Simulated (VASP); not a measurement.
Here is a VASP 6.6.1 calculation.

The input INCAR:

```
SYSTEM = Ir3Pt5
PREC = Accurate
ENCUT = 520
EDIFF = 1E-7
ISMEAR = 1
SIGMA = 0.15
LREAL = .False.
LASPH = .True.
NELM = 100
ALGO = Fast
ISIF = 2
LWAVE = .False.
LCHARG = .False.
GGA = PE
NBANDS = 48
```

KPOINTS

```
Automatic mesh
0
Gamma
  3 3 4
  0 0 0
```

POSCAR

```
Ir3Pt5
1.0
    3.8386770000      3.3818150000      0.0350080000
    4.0850240000     -3.6477310000     -0.0743910000
    0.0193610000     -0.0580520000     -3.9877460000
Ir Pt
3 5
Direct
    0.2555816984      0.2564299348      0.4943946592
    0.7498165743      0.7523827047      0.5047237404
    0.0051805022     -0.0017930251      0.9953140807
    0.5027538329      1.0036621525      1.0137619033
   -0.0038109596      0.4982904038     -0.0107543799
    0.4988783295      0.4992366398      0.9830884464
    0.2369766968      0.7573105029      0.5136834178
    0.7609686509      0.2256653936      0.4913792193
```

Potentials or basis: VASP PAW PBE potentials, release 64 (Ir, Pt).

Launch:

```console
$ cat potpaw_PBE.64/Ir/POTCAR potpaw_PBE.64/Pt/POTCAR > POTCAR
$ mpirun -np 1 vasp_std > vasp.out
```

Problem. Predict the pressure.

Solution. 39.0 GPa.

Problem. What does it give for the band gap on the k mesh?

Solution. None (metal or under the smearing width).

Stress tensor (GPa, compression positive):
```
35.14 20.41  0.69
20.41 55.09 -7.61
 0.69 -7.61 26.82
```

Caveat: the k mesh is coarse (spacing up to 0.41 Å⁻¹), so the values aren't converged; the pressure on the cell as given is tens of GPa; forces of over 1 eV/Å show positions far from the minimum, so gaps and moduli don't describe the material at rest. The run has no spin-orbit coupling, so splittings on Ir, Pt are missing.

Cost: the PBE single point behind this (8 atoms in its input) needed 58 s (wall time) on one MPI rank of Intel Xeon 6975P-C (Granite Rapids). The host was shared, so the time is rough.
